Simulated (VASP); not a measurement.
Data:

```
SrTe
1.0
    0.00000     3.10712     3.10712
    3.10712     0.00000     3.10712
    3.10712     3.10712     0.00000
Sr Te
1 1
Direct
  0.00000   0.00000   0.00000
  0.50000   0.50000   0.50000
```

Level of theory: PBEsol GGA, VASP's PBE PAW potentials (set 64) (plane waves; VASP). Numerical set-up: 500 eV cut-off, 7×7×7 Γ-centred mesh, Gaussian smearing of 0.050 eV, potentials Sr_sv Te.

Energy and stress use the plane-wave basis of the starting cell.

Task: The ions, cell shape and volume at an external pressure of 20.0 GPa are relaxed. Predict the relaxed structure.

Result: 
```
SrTe
1.0
    0.00000     2.99421     2.99421
    2.99421     0.00000     2.99421
    2.99421     2.99421     0.00000
Sr Te
1 1
Direct
  0.00000   0.00000   0.00000
  0.50000   0.50000   0.50000
```
Space group Fm-3m (225), at a tolerance of 0.03 Å.

Task: How do energy and volume change from the first to the last step?

Result: The energy (σ→0) changes by +285.7 meV/atom and the volume by -10.5 %, in 4 ionic steps.

```tsv
step	E(σ→0) (eV)	max force (eV/Å)	pressure (GPa)	volume (Å³)
1	-8.5071	0.000	9.93	59.99
2	-6.2744	0.000	44.77	45.07
3	-7.9658	0.000	19.44	53.93
4	-7.9356	0.000	19.93	53.69
```

The compound is SrTe in the rock salt structure. This run relaxes it under an external pressure of 20 GPa. Symmetry was kept, so distortions that lower it aren't found. Nor is the change to the CsCl structure, which SrTe takes in experiment at such pressures: rock salt is metastable here.
